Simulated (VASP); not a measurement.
Level of theory: PBE GGA, VASP's PBE PAW potentials (set 64) (plane waves; VASP 6.6.1).

VASP input:

### INCAR
```
ALGO = Normal
DIPOL = 0.5 0.5 0.5
EDIFF = 1E-5
EDIFFG = -0.03
ENCUT = 400
GGA = PE
IBRION = 2
IDIPOL = 3
ISIF = 2
ISMEAR = 1
LASPH = .TRUE.
LCHARG = .FALSE.
LDIPOL = .TRUE.
LMAXMIX = 6
LREAL = .FALSE.
LWAVE = .TRUE.
NELM = 100
NELMIN = 4
NSW = 50
PREC = Normal
SIGMA = 0.1
SYSTEM = Pt16
```

POSCAR:
```
Pt16
1
    5.6097938052     0.0000000000     0.0000000000
    2.8048974085     4.8582241948     0.0000000000
    0.0000000000     0.0000000000    21.0374353658
Pt
16
Direct
  0.0000000000   0.0000000000   0.3367060000
  0.5000000000   0.0000000000   0.3367060000
  0.0000000000   0.5000000000   0.3367060000
  0.5000000000   0.5000000000   0.3367060000
  0.1666670000   0.1666670000   0.4455690000
  0.6666670000   0.1666670000   0.4455690000
  0.1666670000   0.6666670000   0.4455690000
  0.6666670000   0.6666670000   0.4455690000
 -0.1666670000   0.3333330000   0.5544310000
  0.3333330000   0.3333330000   0.5544310000
 -0.1666670000   0.8333330000   0.5544310000
  0.3333330000   0.8333330000   0.5544310000
  0.0000000000   0.0000000000   0.6632940000
  0.5000000000   0.0000000000   0.6632940000
  0.0000000000   0.5000000000   0.6632940000
  0.5000000000   0.5000000000   0.6632940000
```

File KPOINTS:
```
Automatic mesh
0
Gamma
5 5 1
0 0 0
```

POTCAR, in this order: Pt (PBE.64 set). Program: vasp_std.

Output of the run:

File OSZICAR:
```
       N       E                     dE             d eps       ncg     rms          rms(c)
DAV:   1     0.955016975739E+03    0.95502E+03   -0.63624E+04   960   0.118E+03
DAV:   2    -0.316624174384E+02   -0.98668E+03   -0.91609E+03  1128   0.268E+02
DAV:   3    -0.960179747358E+02   -0.64356E+02   -0.57817E+02  1176   0.611E+01
DAV:   4    -0.985070665031E+02   -0.24891E+01   -0.24116E+01  1240   0.119E+01
DAV:   5    -0.985847506059E+02   -0.77684E-01   -0.77511E-01  1232   0.209E+00    0.405E+01
DAV:   6    -0.940237457516E+02    0.45610E+01   -0.16130E+01  1088   0.168E+01    0.267E+01
DAV:   7    -0.111653014928E+03   -0.17629E+02   -0.44428E+01  1120   0.416E+01    0.373E+01
DAV:   8    -0.926543503979E+02    0.18999E+02   -0.17771E+01  1184   0.276E+01    0.669E+00
DAV:   9    -0.930795986467E+02   -0.42525E+00   -0.57584E+00  1120   0.110E+01    0.883E+00
DAV:  10    -0.924949958004E+02    0.58460E+00   -0.10431E+00  1088   0.601E+00    0.162E+00
DAV:  11    -0.925000472122E+02   -0.50514E-02   -0.91223E-02  1240   0.110E+00    0.142E+00
DAV:  12    -0.924926075092E+02    0.74397E-02   -0.14045E-02  1104   0.632E-01    0.802E-01
DAV:  13    -0.924911419164E+02    0.14656E-02   -0.43503E-03  1088   0.296E-01    0.336E-01
DAV:  14    -0.924907915215E+02    0.35039E-03   -0.71246E-04  1192   0.138E-01    0.116E-01
DAV:  15    -0.924908127895E+02   -0.21268E-04   -0.22812E-04  1112   0.516E-02    0.833E-02
DAV:  16    -0.924907899644E+02    0.22825E-04   -0.43290E-05   944   0.247E-02    0.520E-02
DAV:  17    -0.924907791568E+02    0.10808E-04   -0.13990E-05   600   0.172E-02    0.313E-02
DAV:  18    -0.924907894856E+02   -0.10329E-04   -0.16221E-05   648   0.199E-02    0.660E-03
DAV:  19    -0.924908103729E+02   -0.20887E-04   -0.61523E-06   624   0.883E-03    0.133E-02
DAV:  20    -0.924908237661E+02   -0.13393E-04   -0.14711E-06   584   0.463E-03    0.828E-03
DAV:  21    -0.924908380473E+02   -0.14281E-04   -0.15877E-06   592   0.371E-03    0.417E-03
DAV:  22    -0.924908505993E+02   -0.12552E-04   -0.10319E-06   584   0.404E-03    0.198E-03
DAV:  23    -0.924908559523E+02   -0.53530E-05   -0.37317E-07   552   0.156E-03
   1 F= -.92490856E+02 E0= -.92468180E+02  d E =-.924909E+02
       N       E                     dE             d eps       ncg     rms          rms(c)
DAV:   1    -0.924950527507E+02   -0.42022E-02   -0.64434E+00   960   0.666E+00    0.477E-01
DAV:   2    -0.925044495044E+02   -0.93968E-02   -0.86111E-02  1048   0.107E+00    0.649E-01
DAV:   3    -0.925028584072E+02    0.15911E-02   -0.45987E-03  1128   0.359E-01    0.231E-01
DAV:   4    -0.925027944343E+02    0.63973E-04   -0.43524E-03  1056   0.263E-01    0.403E-01
DAV:   5    -0.925022051513E+02    0.58928E-03   -0.17887E-03  1096   0.212E-01    0.545E-02
DAV:   6    -0.925021377176E+02    0.67434E-04   -0.20842E-04  1040   0.505E-02    0.277E-02
DAV:   7    -0.925021279533E+02    0.97642E-05   -0.32349E-05   688   0.170E-02
   2 F= -.92502128E+02 E0= -.92479035E+02  d E =-.112720E-01
```

**OUTCAR**
```
------------------------ aborting loop because EDIFF is reached ----------------------------------------
  FORCE on cell =-STRESS in cart. coord.  units (eV):
  Direction    XX          YY          ZZ          XY          YZ          ZX
  --------------------------------------------------------------------------------------
  Total      -17.8011355    -17.8011373      0.5411330     -0.0000019      0.0000000      0.0000000
  in kB      -49.7440387    -49.7440438      1.5121587     -0.0000052      0.0000000      0.0000000
  external PRESSURE =     -32.6586413 kB  Pullay stress =       0.0000000 kB
  volume of cell :      573.35
      direct lattice vectors                 reciprocal lattice vectors
     5.609793805  0.000000000  0.000000000     0.178259671 -0.102918283  0.000000000
     2.804897409  4.858224195  0.000000000     0.000000000  0.205836528  0.000000000
     0.000000000  0.000000000 21.037435366     0.000000000  0.000000000  0.047534311
 POSITION                                       TOTAL-FORCE (eV/Angst)
 -----------------------------------------------------------------------------------
      0.00000      0.00000      7.07751        -0.000000     -0.000000     -0.018924
      2.80490      0.00000      7.07751        -0.000000     -0.000000     -0.018924
      1.40245      2.42911      7.07751        -0.000000     -0.000000     -0.018924
      4.20735      2.42911      7.07751        -0.000000      0.000000     -0.018924
      1.40245      0.80971      9.38382         0.000000      0.000000     -0.020881
      4.20735      0.80971      9.38382         0.000000     -0.000000     -0.020881
      2.80490      3.23882      9.38382         0.000000      0.000000     -0.020881
      5.60980      3.23882      9.38382         0.000000      0.000000     -0.020881
      5.60979      1.61941     11.65362        -0.000000      0.000000      0.020881
      2.80489      1.61941     11.65362         0.000000      0.000000      0.020881
      7.01224      4.04852     11.65362        -0.000000      0.000000      0.020881
      4.20734      4.04852     11.65362         0.000000     -0.000000      0.020881
      0.00000      0.00000     13.95992        -0.000000      0.000000      0.018924
      2.80490      0.00000     13.95992        -0.000000     -0.000000      0.018924
      1.40245      2.42911     13.95992        -0.000000      0.000000      0.018924
      4.20735      2.42911     13.95992        -0.000000     -0.000000      0.018924
 -----------------------------------------------------------------------------------
    total drift:                               -0.000000      0.000000      0.000000
  FREE ENERGIE OF THE ION-ELECTRON SYSTEM (eV)
  ---------------------------------------------------
  free  energy   TOTEN  =       -92.5021279533 eV

  energy  without entropy=      -92.4328502132  energy(sigma->0) =      -92.47903537

 reached required accuracy - stopping structural energy minimisation
```
(Selected blocks of OUTCAR.)

### CONTCAR
```
Pt16
   1.00000000000000
     5.6097938051999998    0.0000000000000000    0.0000000000000000
     2.8048974085000000    4.8582241948000000    0.0000000000000000
     0.0000000000000000    0.0000000000000000   21.0374353658000004
  Pt
    16
Direct
     0.0000000000000000    0.0000000000000000    0.3364246378862158
     0.5000000000000000    0.0000000000000000    0.3364246378862158
     0.0000000000000000    0.5000000000000000    0.3364246378862158
     0.5000000000000000    0.5000000000000000    0.3364246378862158
     0.1666669999999968    0.1666669999999968    0.4460531898105802
     0.6666669999999968    0.1666669999999968    0.4460531898105802
     0.1666669999999968    0.6666669999999968    0.4460531898105802
     0.6666669999999968    0.6666669999999968    0.4460531898105802
     0.8333330000000032    0.3333330000000032    0.5539468101894198
     0.3333330000000032    0.3333330000000032    0.5539468101894198
     0.8333330000000032    0.8333330000000032    0.5539468101894198
     0.3333330000000032    0.8333330000000032    0.5539468101894198
     0.0000000000000000    0.0000000000000000    0.6635753621137841
     0.5000000000000000    0.0000000000000000    0.6635753621137841
     0.0000000000000000    0.5000000000000000    0.6635753621137841
     0.5000000000000000    0.5000000000000000    0.6635753621137841
```

The cell is a thin slab with vacuum, built from Pt (fcc): (111) face.
